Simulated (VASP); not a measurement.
# Ho4Ti (I-43m) in VASP: relaxation of cell and atoms with PBE

Aim: the relaxation of cell and atoms of Ho4Ti with PBE.

Everything below comes from runs of VASP 6.6.1. Logs are shortened: lines on timing, memory, paths and dates and some standing lists are left out, and cuts for length are marked.

## (1) The cell of the first run

The structure is cubic, space group I-43m (No. 217). The conventional cell has a = 6.577 Å, b = 6.577 Å, c = 6.577 Å, α = 90.00°, β = 90.00°, γ = 90.00°. Ho (site symmetry 3m) has 1 Ti at 1.99 Å within 2.6 Å. Within 2.6 Å of Ti (site symmetry -43m) lie 4 Ho at 1.99 Å.

The cell was generated, and may not be a known phase.

## (2) Relaxation of cell and atoms, PBE

INCAR reads:

```
PREC = Accurate
ENCUT = 500
EDIFF = 1E-7
ISMEAR = 0
SIGMA = 0.2
LREAL = False
LASPH = True
NELM = 200
ALGO = Normal
ISIF = 3
LWAVE = False
LCHARG = False
GGA = PE
IBRION = 2
NSW = 36
EDIFFG = -0.08
GGA_COMPAT = False
NELMIN = 4
LMAXMIX = 6
```

KPOINTS reads:

```
regular mesh
0
Gamma
  4 4 4
```

POSCAR reads:

```
Ho4Ti
1.0
   -3.2885724300      3.2885724300      3.2885724300
    3.2885724300     -3.2885724300      3.2885724300
    3.2885724300      3.2885724300     -3.2885724300
Ho Ti
4 1
Direct
    0.3495999900      0.3495999900      0.3495999900
    0.6504000100      0.0000000000      0.0000000000
    0.0000000000      0.0000000000      0.6504000100
    0.0000000000      0.6504000100      0.0000000000
    0.0000000000      0.0000000000      0.0000000000
```

Potentials or basis: VASP PAW PBE potentials, release 64 (Ho_3, Ti_sv), 4f in core.

The run is started by

```sh
cat potpaw_PBE.64/Ho_3/POTCAR potpaw_PBE.64/Ti_sv/POTCAR > POTCAR
mpirun -np 1 vasp_std > vasp.out
```

OUTCAR:

```text
PREC = Accurate
   ENCUT = 500
   EDIFF = 1E-7
   ISMEAR = 0
   LREAL = False
   LASPH = True
   NELM = 200
   ISIF = 3
   GGA = PE
   IBRION = 2
   NSW = 36
   EDIFFG = -0.08
   NELMIN = 4

 ion  position               nearest neighbor table
   1  0.350  0.350  0.350-   5 1.99   3 3.25   4 3.25   2 3.25   3 3.57   4 3.57   3 3.57   4 3.57
                             2 3.57   2 3.57
   2  0.650  0.000  0.000-   5 1.99   3 3.25   4 3.25   1 3.25   4 3.57   3 3.57   1 3.57   1 3.57
                             3 3.57   4 3.57
   3  0.000  0.000  0.650-   5 1.99   2 3.25   4 3.25   1 3.25   4 3.57   2 3.57   1 3.57   2 3.57
                             4 3.57   1 3.57
   4  0.000  0.650  0.000-   5 1.99   2 3.25   3 3.25   1 3.25   2 3.57   3 3.57   1 3.57   2 3.57
                             3 3.57   1 3.57
   5  0.000  0.000  0.000-   1 1.99   2 1.99   3 1.99   4 1.99

  LATTYP: Found a body centered cubic cell.
 ALAT       =     6.5771448600

  Lattice vectors:

 A1 = (  -3.2885724300,   3.2885724300,   3.2885724300)
 A2 = (   3.2885724300,  -3.2885724300,   3.2885724300)
 A3 = (   3.2885724300,   3.2885724300,  -3.2885724300)

Analysis of symmetry for initial positions (statically):
=====================================================================
 Subroutine PRICEL returns:
 Original cell was already a primitive cell.

 Routine SETGRP: Setting up the symmetry group for a
 body centered cubic supercell.

 Subroutine GETGRP returns: Found 24 space group operations
 (whereof 24 operations were pure point group operations)
 out of a pool of 48 trial point group operations.

The static configuration has the point symmetry T_d .

Analysis of symmetry for dynamics (positions and initial velocities):
=====================================================================
 Subroutine PRICEL returns:
 Original cell was already a primitive cell.

 Routine SETGRP: Setting up the symmetry group for a
 body centered cubic supercell.

 Subroutine GETGRP returns: Found 24 space group operations
 (whereof 24 operations were pure point group operations)
 out of a pool of 48 trial point group operations.

The dynamic configuration has the point symmetry T_d .

 Subroutine INISYM returns: Found 24 space group operations
 (whereof 24 operations are pure point group operations),
 and found     1 'primitive' translations

----------------------------------------------------------------------------------------

                                     Primitive cell

  volume of cell :     142.2598

  direct lattice vectors                    reciprocal lattice vectors
    -3.288572430  3.288572430  3.288572430     0.000000000  0.152041657  0.152041657
     3.288572430 -3.288572430  3.288572430     0.152041657  0.000000000  0.152041657
     3.288572430  3.288572430 -3.288572430     0.152041657  0.152041657  0.000000000

  length of vectors
     5.695974533  5.695974533  5.695974533     0.215019373  0.215019373  0.215019373

  position of ions in fractional coordinates (direct lattice)
     0.349599990  0.349599990  0.349599990
     0.650400010  0.000000000  0.000000000
     0.000000000  0.000000000  0.650400010
     0.000000000  0.650400010  0.000000000
     0.000000000  0.000000000  0.000000000

  ion indices of the primitive-cell ions
   primitive index   ion index
                 1           1
                 2           2
                 3           3
                 4           4
                 5           5

----------------------------------------------------------------------------------------

 KPOINTS: regular mesh

Automatic generation of k-mesh.
 Grid dimensions read from file:
 generate k-points for:    4    4    4

 Generating k-lattice:

  Cartesian coordinates                     Fractional coordinates (reciprocal lattice)
     0.000000000  0.038010414  0.038010414     0.250000000  0.000000000  0.000000000
     0.038010414  0.000000000  0.038010414     0.000000000  0.250000000  0.000000000
     0.038010414  0.038010414  0.000000000     0.000000000  0.000000000  0.250000000

  Length of vectors
     0.053754843  0.053754843  0.053754843

  Shift w.r.t. Gamma in fractional coordinates (k-lattice)
     0.000000000  0.000000000  0.000000000

 Subroutine IBZKPT returns following result:
 ===========================================

 Found      8 irreducible k-points:

 Following reciprocal coordinates:
            Coordinates               Weight
  0.000000  0.000000  0.000000      1.000000
  0.250000  0.000000  0.000000     12.000000
  0.500000  0.000000  0.000000      6.000000
  0.250000  0.250000  0.000000     24.000000
  0.250000  0.250000  0.250000      2.000000
 -0.250000  0.250000  0.250000      6.000000
  0.500000  0.500000  0.250000     12.000000
  0.500000  0.500000  0.500000      1.000000
   k-points           NKPTS =      8   k-points in BZ     NKDIM =      8   number of bands    NBANDS=     28
   number of dos      NEDOS =    301   number of ions     NIONS =      5
   total plane-waves  NPLWV =  74088
   dimension x,y,z NGX =    42 NGY =   42 NGZ =   42
   dimension x,y,z NGXF=    84 NGYF=   84 NGZF=   84
   ions per type =               4   1
   NGX,Y,Z   is equivalent  to a cutoff of  12.26, 12.26, 12.26 a.u.
   NGXF,Y,Z  is equivalent  to a cutoff of  24.52, 24.52, 24.52 a.u.
 SYSTEM =  unknown system
   PREC   = accura    normal or accurate (medium, high low for compatibility)
   ISTART =      0    job   : 0-new  1-cont  2-samecut
   ICHARG =      2    charge: 1-file 2-atom 10-const
   ISPIN  =      1    spin polarized calculation?
   LNONCOLLINEAR =      F non collinear calculations
   LSORBIT =      F    spin-orbit coupling
   LASPH  =      T    aspherical Exc in radial PAW
   ENCUT  =  500.0 eV  36.75 Ry    6.06 a.u.  10.39 10.39 10.39*2*pi/ulx,y,z
   NELM   =    200;   NELMIN=  4; NELMDL= -5     # of ELM steps
   EDIFF  = 0.1E-06   stopping-criterion for ELM
   LREAL  =      F    real-space projection
   EDIFFG = -.8E-01   stopping-criterion for IOM
   NSW    =     36    number of steps for IOM
   IBRION =      2    ionic relax: 0-MD 1-quasi-New 2-CG
   NFREE  =      1    steps in history (QN), initial steepest desc. (CG)
   ISIF   =      3    stress and relaxation
   ISYM   =      2    0-nonsym 1-usesym 2-fastsym
   POTIM  = 0.5000    time-step for ionic-motion
   TEBEG  =    0.0;   TEEND  =   0.0 temperature during run
   PSTRESS=    0.0 pullay stress
   NELECT =      48.0000    total number of electrons
   NUPDOWN=      -1.0000    fix difference up-down
   EMIN   =  10.00;   EMAX   =-10.00  energy-range for DOS
   EFERMI =   0.00;   METHOD = LEGACY
   ISMEAR =     0;   SIGMA  =   0.20  broadening in eV -4-tet -1-fermi 0-gaus
   EFERMI_NEDOS =   21; number of points for ismear=-14 and -15
   IALGO  =     38    algorithm
   IMIX   =      4    mixing-type and parameters
     AMIX     =   0.40;   BMIX     =  1.00
     AMIX_MAG =   1.60;   BMIX_MAG =  1.00
  volume/ion in A,a.u.               =      28.45       192.00
  Fermi-wavevector in a.u.,A,eV,Ry     =   1.139710  2.153740 17.673148  1.298940
  Thomas-Fermi vector in A             =   2.276413
   LORBIT       =      0    0 simple, 1 ext, 2 COOP (PROOUT), +10 PAW based schemes
   GGA     = PE    functional components
   LHFCALC =     F    Hartree Fock is set to
   AEXX    =    0.0000 exact exchange contribution
   IVDW    =     0    specifies the selected vdW correction
   LEPSILON=     F    determine dielectric tensor
   LRPA    =     F    only Hartree local field effects (RPA)
 conjugate gradient relaxation of ions
 non-spin polarized calculation
 Gauss-broadening in eV      SIGMA  =   0.20
  energy-cutoff  :      500.00
  volume of cell :      142.26
 maximum number of plane-waves:      3624
 NGX is ok and might be reduce to    42
   NGX = 21   NGY = 21   NGZ = 21

--------------------------------------- Ionic step        1  -------------------------------------------

 number of electron      47.9999991 magnetization

 Free energy of the ion-electron system (eV)
  ---------------------------------------------------
  ext. energy  EPLUGINS =         0.00000000
  ---------------------------------------------------
  free energy    TOTEN  =       -15.75456582 eV

  energy without entropy =      -15.69666224  energy(sigma->0) =      -15.72561403

------------------------ aborting loop because EDIFF is reached ----------------------------------------

  FORCE on cell =-STRESS in cart. coord.  units (eV):
  Direction    XX          YY          ZZ          XY          YZ          ZX
  --------------------------------------------------------------------------------------
  -------------------------------------------------------------------------------------
  Total       24.0292446     24.0292446     24.0292446     -0.0000000      0.0000000     -0.0000000
  in kB      270.6253493    270.6253493    270.6253493     -0.0000000      0.0000000     -0.0000000
  external PRESSURE =     270.6253493 kB  Pullay stress =       0.0000000 kB
[... 98 lines left out ...]
  FREE ENERGIE OF THE ION-ELECTRON SYSTEM (eV)
  ---------------------------------------------------
  free  energy   TOTEN  =       -20.9329470607 eV

  energy  without entropy=      -20.8005169539  energy(sigma->0) =      -20.86673201

 E-fermi :   3.1772     XC(G=0):  -9.7419

 val. band max:        3.1670916245   @ k =   0.5000   0.5000   0.2500
 cond. band min:       3.1939047092   @ k =   0.5000   0.5000   0.2500
 fundamental gap:      0.0268130847
 Fermi energy:         3.1772033570

 k-point     1 :       0.0000    0.0000    0.0000
  band No.  band energies     occupation
      1     -52.5357      2.00000
      2     -29.0800      2.00000
      3     -29.0800      2.00000
      4     -29.0800      2.00000
      5     -20.9344      2.00000
      6     -20.9344      2.00000
[... 237 lines left out ...]
     27       3.9663      0.00000
     28       4.5169      0.00000

[... ionic steps 4 to 10 ...]

--------------------------------------- Ionic step       11  -------------------------------------------

 number of electron      48.0000014 magnetization

------------------------ aborting loop because EDIFF is reached ----------------------------------------

  FORCE on cell =-STRESS in cart. coord.  units (eV):
  Direction    XX          YY          ZZ          XY          YZ          ZX
  --------------------------------------------------------------------------------------
  -------------------------------------------------------------------------------------
  Total        1.8279971      1.8279971      1.8279971     -0.0000000      0.0000000     -0.0000000
  in kB       18.8162698     18.8162698     18.8162698     -0.0000000      0.0000000     -0.0000000
  external PRESSURE =      18.8162698 kB  Pullay stress =       0.0000000 kB
[... 63 lines left out ...]
  energy  without entropy=      -22.4831686415  energy(sigma->0) =      -22.55492069

--------------------------------------- Ionic step       13  -------------------------------------------

 number of electron      47.9999996 magnetization

 Free energy of the ion-electron system (eV)
  ---------------------------------------------------
  ext. energy  EPLUGINS =         0.00000000
  ---------------------------------------------------
  free energy    TOTEN  =       -22.63917536 eV

  energy without entropy =      -22.49461337  energy(sigma->0) =      -22.56689436

 E-fermi :   2.7151     XC(G=0):  -9.3517

 val. band max:        2.6863819026   @ k =   0.2500   0.2500   0.0000
 cond. band min:       2.8110399561   @ k =   0.5000   0.5000   0.2500
 fundamental gap:      0.1246580535
 Fermi energy:         2.7151073061

 k-point     1 :       0.0000    0.0000    0.0000
  band No.  band energies     occupation
      1     -53.7996      2.00000
      2     -30.0951      2.00000
      3     -30.0951      2.00000
      4     -30.0951      2.00000
      5     -21.6752      2.00000
      6     -21.6752      2.00000
[... 269 lines left out ...]
  FREE ENERGIE OF THE ION-ELECTRON SYSTEM (eV)
  ---------------------------------------------------
  free  energy   TOTEN  =       -22.6391753594 eV

  energy  without entropy=      -22.4946133691  energy(sigma->0) =      -22.56689436

 reached required accuracy - stopping structural energy minimisation
```

Wall time 21 min (1 thread of Intel Xeon Platinum 8259CL at 2.50GHz (Skylake/Cascade Lake), shared host); peak memory 0.29 GiB.

Results:

- Free energy: -22.6392 eV
- Relaxed volume: 32.82 Å³/atom
- Relaxed cell: a = 5.974 Å, b = 5.974 Å, c = 5.974 Å, α = 109.47°, β = 109.47°, γ = 109.47°
- Space group after relaxing (to 0.1 Å): Im-3m (No. 229)
- Energy gained by relaxing: 1376.9 meV/atom
- Ionic steps: 13
- Pressure after relaxing: -0.1 GPa
- Largest force after relaxing: 0.048 eV/Å
- Band gap on the k mesh: zero (bands 24 and 25 overlap by 0.64 eV)

Forces in eV/Å, atoms in the order of the input:
```
Ho  -0.028 -0.028 -0.028
Ho  -0.028  0.028  0.028
Ho   0.028  0.028 -0.028
Ho   0.028 -0.028  0.028
Ti   0.000  0.000  0.000
```

The path:
| step | energy change (eV) | largest force (eV/Å) | pressure (GPa) | volume (Å³) |
| --- | --- | --- | --- | --- |
| 1 | 0.0000 | 10.1380 | 27.06 | 142.26 |
| 2 | -3.0965 | 0.3560 | -6.97 | 265.92 |
| 3 | -5.1784 | 1.0793 | -3.68 | 190.91 |
| 4 | -5.1848 | 1.1060 | -3.53 | 189.57 |
| 5 | -5.1906 | 1.2176 | -2.93 | 184.64 |
| 6 | -5.6546 | 1.1497 | -1.39 | 170.94 |
| 7 | -5.9912 | 0.9445 | 3.60 | 146.40 |
| 8 | -6.2960 | 0.6837 | 3.15 | 147.88 |
| 9 | -6.7655 | 0.1282 | 2.61 | 152.39 |
| 10 | -6.8172 | 0.0275 | 2.33 | 154.01 |
| 11 | -6.8342 | 0.0571 | 1.88 | 155.65 |
| 12 | -6.8721 | 0.0404 | -0.95 | 168.51 |
| 13 | -6.8846 | 0.0482 | -0.08 | 164.12 |

Final structure:
```
CELL_PARAMETERS angstrom
-3.44903 3.44903 3.44903
3.44903 -3.44903 3.44903
3.44903 3.44903 -3.44903
ATOMIC_POSITIONS crystal
Ho 0.50686 0.50686 0.50686
Ho 0.49314 0.00000 0.00000
Ho 0.00000 0.00000 0.49314
Ho 0.00000 0.49314 0.00000
Ti 0.00000 0.00000 0.00000
```

Caveat: the volume moved by over 15 % at a fixed basis, so the end points are rough; the highest band is partly filled, so the run has too few bands; spin-orbit coupling is left out, which moves the levels of the heavy elements; the 4f electrons are frozen in the core, so they carry no moment and show no levels; the relaxation stopped at a loose force limit of 0.08 eV/Å, so its end isn't a converged minimum.

The gap in the log of VASP goes by the Fermi energy; the results here count the filled bands.